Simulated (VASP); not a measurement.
**ZnO (space group F-43m): computed properties**

Calculation: PBEsol GGA, VASP's PBE PAW potentials (set 64) (plane waves; VASP).

```json
{
  "space_group": "F-43m (216)",
  "cell": "a = 4.5588 Å, b = 4.5588 Å, c = 4.5588 Å, α = 90.00°, β = 90.00°, γ = 90.00°",
  "volume_per_atom": "11.84 Å³/atom",
  "band gap (over mesh and band path)": "0.58 eV",
  "smallest direct gap (over mesh and band path)": "0.58 eV",
  "hill_bulk_modulus": "1450 kbar",
  "hill_shear_modulus": "40.2 GPa",
  "Poisson's ratio": "0.373",
  "band_edge_character_without_spin_orbit_coupling": "direct, Γ to Γ",
  "band_gap_with_spin_orbit_coupling": "0.55 eV",
  "density": "5.71 g/cm³",
  "optical Γ-point spectrum": "386 (×3) cm⁻¹",
  "C11": "171 GPa",
  "C12": "132 GPa",
  "C44": "64.8 GPa"
}
```

```yaml
crystal:
  lattice:
    - [0.00000, 2.27941, 2.27941]
    - [2.27941, 0.00000, 2.27941]
    - [2.27941, 2.27941, 0.00000]
  atoms:
    - { symbol: O, position: [0.25000, 0.25000, 0.25000] }
    - { symbol: Zn, position: [0.00000, 0.00000, 0.00000] }
```

The structure comes from a measured ZnO entry (F-43m) of the Crystallography Open Database, whose conditions weren't checked. It was relaxed first. Symmetry was kept, so distortions that lower it aren't found.
